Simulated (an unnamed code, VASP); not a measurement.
**InSe (In2Se2 bilayer, AB): VASP beside the unnamed code**

Aim: how closely do two programs agree when they are given the same cell, functional and k mesh? Of the first pair: The structure shown is the start of the unnamed-code relaxation below; VASP solves that cell, so the two are compared at the walk's first step.

Method: plane waves, with VASP 6.6.1 beside it; PBE with D3(BJ), in the unnamed code.

### 1. The structure

The cell holds 8 atoms: 4 Se and 4 In. Cell: a = 4.134 Å, b = 4.134 Å, c = 57.786 Å, α = 90.0°, β = 90.0°, γ = 120.0°. Vacuum lies along c.

### 2. The unnamed code: relaxation, PBE with D3(BJ)

The unnamed code runs on its default PAW (the set named soft_2) files.

The two programs are compared at the cell with which this relaxation starts, whose forces are those of its first step.

File input.yaml:

```yaml
crystal:
  lattice:
    - [4.134, 0.0, 0.0]
    - [-2.067, 3.5801490192, 0.0]
    - [0.0, 0.0, 57.7858189278]
  atoms:
    - { symbol: Se, position: [0.3333333333, 0.6666666667, 0.3841773018] }
    - { symbol: In, position: [0.0, 0.0, 0.4041035528] }
    - { symbol: In, position: [0.0, 0.0, 0.453250559] }
    - { symbol: Se, position: [0.3333333333, 0.6666666667, 0.47317681] }
    - { symbol: Se, position: [0.6666666667, 0.3333333333, 0.52682319] }
    - { symbol: In, position: [0.3333333333, 0.6666666667, 0.546749441] }
    - { symbol: In, position: [0.3333333333, 0.6666666667, 0.5958964472] }
    - { symbol: Se, position: [0.6666666667, 0.3333333333, 0.6158226982] }
  periodic: [true, true, false]
kpoints:
  mp_grid: { grid: [12, 12, 1] }
hamiltonian:
  xc: pbe
  dispersion: d3bj
scf:
  occupations: { method: fermi_dirac, width: 0.05 }
  convergence: { dr2_threshold: 1.0e-09 }
relax:
  f_tol: 0.004
  max_steps: 90
  cell: {}
output:
  write_potential: true
  write_density: true
  volumetric_format: npy
```

Run with:

```
> dft run input.yaml --threads 4 --pin off --max-ram 8192MiB --backend cpu --events-out ev --progress --plain --runs-dir out
```

Numbers of over 12 decimals in the logs are rounded to 6 here.

The program printed:

```text
Warning: relax.cell: scf.convergence.dr2_threshold = 1e-9 eV is looser than the 1.46279956143e-10 eV advised for a relaxation that steers and ends on the stress (1e-10 eV for each atom of the cell: 8, times the square of relax.cell.stress_2d_tol = 0.05 N/m over 23.4 Å (the atoms' height at the walk's start and 5 Å past either face), 2.138e-2 GPa, over a crystal's default 0.05). What an SCF threshold leaves in a stress goes as its square root, and in the free energy as the threshold itself, and one threshold admits the most on a small cell: [figures from the program's tests cut] Set scf.convergence.dr2_threshold to 1.46279956143e-10 eV or tighter. [rest of the remark cut]
Engine: dft, x86_64-unknown-linux-gnu
Pseudopotentials: kind: paw
Pseudopotential: Se, paw, valence charge 16, recommended cutoff 420 eV (normal), Se.paw
Pseudopotential: In, paw, valence charge 13, recommended cutoff 420 eV (normal), In.paw
Functional definition: PBE
  parameter kappa = 0.804
  parameter beta = 0.066725
  exchange = pbe_x(kappa = kappa, mu = beta*pi^2/3)
  correlation = pbe_c(beta = beta)
Crystal: 8 atoms, lattice volume = 855.250 Å³
Basis set: ecut = 420 eV, 16537 PW (Γ), exchange–correlation on 60×60×800 points (8 copies of the dense FFT grid, shifted against one another)
Bands: 70, of which v1, the nominal top of the filled ones, is band 58 counted from 1 (57 counted from 0)
Symmetry: 6 space group operations
Space group: P3m1 (ITA 156), of the structure as read, at distance tolerance 9.5e-5 Å
k-points: 19 of 144 (time reversal used)
Non-local potential: Se, projectors of the file, l = 0: 2, l = 1: 2, l = 2: 3, l = 3: 1
Non-local potential: In, projectors of the file, l = 0: 2, l = 1: 2, l = 2: 2, l = 3: 2
PAW form: soft (Blöchl's): semilocal exchange-correlation on the pseudo side does not see the compensation charge
PAW one-centre angular grid: Se, 590 points (default); XC on 64 Gauss nodes
PAW one-centre angular grid: In, 590 points (default); XC on 64 Gauss nodes
Initial density: superposition of atomic densities (neutral atoms: chi_scale 0, normalization atom), corrected by the library's trained network
Initial wavefunctions: pseudopotential atomic-orbital guess
Functional: x = pbe(κ = 0.804, μ = 0.219515), c = pbe(β = 0.066725)
SCF iter   1: F=—  HF=-44273.737357 eV  |F-HF|=—  |Δ(HF+E_count)|=         —  Δρ=1.09e-3  dr2=3.42e-2  ethr=1.77e-3  ⟨swp⟩=10.9  Hψ=6778  notcnv=0  defer=23
preconditioner: auto → Resta (q_TF=auto, 1.956 Å⁻¹)  ε∞=1.6  [insulator: Δε(μ)=0.513 eV  Ē_g=13.853 eV  σ=0.050 eV  W_gap=0.98  n_scr=124 (ndim 8)  ℏωp=11.1 eV  f_vac=0.709  D(μ)=0.01/eV (n_scr^D=0)  ε∞_Penn≈1.6  vacuum switching on, ρ_ref=1.4e-2 e/Å³]
SCF iter   2: F=—  HF=-44273.741098 eV  |F-HF|=—  |Δ(HF+E_count)|=   3.74e-3  Δρ=7.62e-4  dr2=6.49e-2  ethr=2.94e-5  ⟨swp⟩=3.2  Hψ=2661  notcnv=0  defer=122
SCF iter   3: F=—  HF=-44273.735601 eV  |F-HF|=—  |Δ(HF+E_count)|=   5.50e-3  Δρ=4.20e-4  dr2=1.48e-2  ethr=2.94e-5  ⟨swp⟩=2.1  Hψ=1488  notcnv=0  defer=122
SCF iter   4: F=—  HF=-44273.734439 eV  |F-HF|=—  |Δ(HF+E_count)|=   1.16e-3  Δρ=1.88e-4  dr2=5.11e-4  ethr=1.28e-5  ⟨swp⟩=2.8  Hψ=1410  notcnv=0  defer=122
SCF iter   5: F=—  HF=-44273.734903 eV  |F-HF|=—  |Δ(HF+E_count)|=   4.64e-4  Δρ=1.25e-4  dr2=1.91e-3  ethr=4.40e-7  ⟨swp⟩=3.1  Hψ=2249  notcnv=0  defer=122
SCF iter   6: F=—  HF=-44273.734781 eV  |F-HF|=—  |Δ(HF+E_count)|=   1.22e-4  Δρ=5.30e-5  dr2=3.46e-5  ethr=4.40e-7  ⟨swp⟩=2.2  Hψ=1397  notcnv=0  defer=122
SCF iter   7: F=—  HF=-44273.734808 eV  |F-HF|=—  |Δ(HF+E_count)|=   2.78e-5  Δρ=1.98e-5  dr2=4.80e-6  ethr=2.98e-8  ⟨swp⟩=2.9  Hψ=2537  notcnv=0  defer=122
SCF iter   8: F=—  HF=-44273.734767 eV  |F-HF|=—  |Δ(HF+E_count)|=   4.17e-5  Δρ=8.52e-6  dr2=9.91e-7  ethr=4.14e-9  ⟨swp⟩=2.4  Hψ=2077  notcnv=0  defer=122
SCF iter   9: F=—  HF=-44273.734767 eV  |F-HF|=—  |Δ(HF+E_count)|=   2.99e-7  Δρ=1.77e-6  dr2=4.28e-8  ethr=8.54e-10  ⟨swp⟩=3.6  Hψ=2802  notcnv=0  defer=122
SCF iter  10: F=—  HF=-44273.734767 eV  |F-HF|=—  |Δ(HF+E_count)|=   1.97e-8  Δρ=4.38e-7  dr2=2.58e-9  ethr=3.69e-11  ⟨swp⟩=2.9  Hψ=2608  notcnv=0  defer=122
SCF iter  11: F=—  HF=-44273.734767 eV  |F-HF|=—  |Δ(HF+E_count)|=   7.42e-9  Δρ=2.13e-7  dr2=1.38e-9  ethr=1.00e-12  ⟨swp⟩=10.8  Hψ=8990  notcnv=0
SCF iter  12: F=-44273.734767 eV  HF=-44273.734767 eV  |F-HF|=1.11e-9  |Δ(HF+E_count)|=   1.86e-9  Δρ=9.68e-8  dr2=2.45e-10  ethr=1.00e-12  ⟨swp⟩=9.2  Hψ=7521  notcnv=0
[...]
SCF 7 converged in 6 iterations: F = -44273.888613 eV  dr2 = 3.55e-10
relax step   7: F+E_penalty+E_count = -44273.88861292 eV  Δ(F+E_penalty+E_count) = +2.159e-3 eV  max|allowed force component| = 2.549e-3 eV/Å  Δτ_max = 0.0000 Å  P = -0.005 N/m  Ω = 813.220 Å³  fix = [c, alpha, beta]  reactions: c +0.000 N/m  stress off target by 4.55e-3 N/m on what of the cell is left free  SCF on the basis re-selected at this cell (its energy is not comparable with the rows above)  (6 SCF iters)
basis re-selected at this cell: Δ(F+E_penalty+E_count) = +2.159e-3 eV, ΔP = -0.004 N/m vs the last step (what re-selecting the basis moved, of the pressure what is left beyond the Pulay correction that the steps carried, after the strain that the cell walked since its last selection, with what the two solves' SCF thresholds leave and, on support functions, any second-order correction that the steps lacked; it is no measure of the basis error at this ecutwfc). The dense FFT grid was sized anew with the basis: this SCF ran on 27×27×400 points, the steps before it on 30×30×400, so part of this shift can come from that change (see relax.cell in the input reference). [rest of the remark cut]
WARN: The output density's exchange-correlation potential varies sharply where the density is thin. Do not read a vacuum level from v_tot or v_xc, or from such a field of the output density. On a cell that repeats whose density bears no net charge and no dipole along the vacuum's axis use v_es (v_loc + v_h of the components); under efield.dipole_correction with no amplitude use v_es + v_field, which holds any externa [...]
SCF converged after 6 iterations
Free energy (F): -44273.888613 eV
Harris-Foulkes:  -44273.888613 eV  (|F-HF|=6.11e-10)
Internal energy: -44273.888611 eV  (E = F + TS)
E sigma→0 (E₀):  -44273.888612 eV
Entropy (-TS):   -0.000002 eV (-0.000 meV/atom)
Fermi energy:    -5.049912 eV
--- Per-component energies (eV) ---
  E_band       = -3272.308922
  E_kinetic    = 1444.141150
  E_local      = -793172.517104  (includes V_loc(G=0)·N_el)
  E_nonlocal   = -914.098989
  E_hartree    = 395248.468466
  E_xc         = -1276.806678
  E_vxc        = -788.106540  (∫ρ·V_xc dr)
  E_paw        = -24265.527476  (= ΣΔE_a)
  E_vpaw       = -338.660595  (= ΣTr[D̂ρ^β])
  E_aug_tail   = -0.002304  (compensation charges beyond the density's cutoff)
  E_ewald      = 378664.530052
  E_disp       = -2.075729  (pairwise vdW)
  E_smearing   = -0.000002  (= −TS)
  E_closure    = 0.000000  (closes the sum)
  Σ components = -44273.888613   (vs F -44273.888613, Δ=0.00e0)
--- Forces (eV/Å), atoms counted from 1 ---
  atom   1  Se     0.00000000     0.00000000     0.00071987
  atom   2  In     0.00000000    -0.00000000     0.00254876
  atom   3  In     0.00000000    -0.00000000    -0.00200060
  atom   4  Se     0.00000000     0.00000000     0.00014461
  atom   5  Se    -0.00000000     0.00000000    -0.00071614
  atom   6  In     0.00000000    -0.00000000     0.00243358
  atom   7  In    -0.00000000    -0.00000000    -0.00244378
  atom   8  Se     0.00000000     0.00000000    -0.00068593
  max |Σ_I F_I| component: 3.81e-7 eV/Å
--- 2D stress c σ (N/m, compression-positive) ---
       -0.004551       0.000000       0.000000
       -0.000000      -0.004551      -0.000000
        0.000000      -0.000000      -0.000000
  P = ½ c Tr σ = -0.0046 N/m
--- Band table (eV; the first three rows and the last of 19) ---
  k-point 0: bands = [... 54 lower, -6.4080, -6.3570, -6.3570, -5.6995, -4.5922, -3.8833, -3.1648, -3.0916, ... 8 higher]
  k-point 1: bands = [... 54 lower, -6.4874, -6.4241, -6.2221, -5.6394, -4.1695, -3.6487, -2.7841, -2.7556, ... 8 higher]
  k-point 2: bands = [... 54 lower, -6.6901, -6.6027, -6.1511, -5.6860, -3.5620, -3.3189, -2.5187, -2.4367, ... 8 higher]
  k-point 18: bands = [... 54 lower, -7.3859, -7.2668, -7.0739, -6.9127, -3.4975, -3.4112, -2.9054, -2.8656, ... 8 higher]
  the weakly bound empty levels are not read free of the cell's end (no_gap_told)
--- Relaxed structure (6 steps of the walk, 5 accepted, 1 SCFs on fresh bases) ---
  F+E_penalty+E_count = -44273.88861292 eV   max|allowed force component| = 2.549e-3 eV/Å   (the final SCF, on the basis selected at the relaxed cell)
  cell:  # Å, volume = 813.2199 Å³
    - [4.031141, 0.0, 0]
    - [-2.015571, 3.491071, 0]
    - [0, 0, 57.7858189278]
  atoms:
    - { symbol: Se, position: [0.333333, 0.666667, 0.381388] }
    - { symbol: In, position: [-1.8503717076008887e-17, -3.2381504885438934e-17, 0.403752] }
    - { symbol: In, position: [-1.8503717076008887e-17, -3.2381504885438934e-17, 0.452117] }
    - { symbol: Se, position: [0.333333, 0.666667, 0.474390] }
    - { symbol: Se, position: [0.666667, 0.333333, 0.525589] }
    - { symbol: In, position: [0.333333, 0.666667, 0.547890] }
    - { symbol: In, position: [0.333333, 0.666667, 0.596255] }
    - { symbol: Se, position: [0.666667, 0.333333, 0.618619] }
```

The job ended after 6.9 min (4 threads of Intel Xeon at 2.50GHz (Skylake/Cascade Lake), shared host; peak memory 2.1 GiB).

Reading the cycles: dr2 is the Hartree energy of the density residual (eV), the measure of convergence; HF is the Harris–Foulkes estimate of the energy, which meets the free energy F at convergence.

[end of part 1 of 2]

[Lines on the potential files, build, host, timing and source positions are cut from VASP's logs without a mark.]

[Logs are printed without paths, hosts, clocks, repeated set-up lines and the standing remarks that a program may print on its own settings, such as how far it seeks lower states.]

[Hosts, paths, dates, database ids (printed as entryN), source tags and the programs' standing remarks are cut or masked in the printed files.]

[VASP runs that did not converge can be left out without a line of their own.]
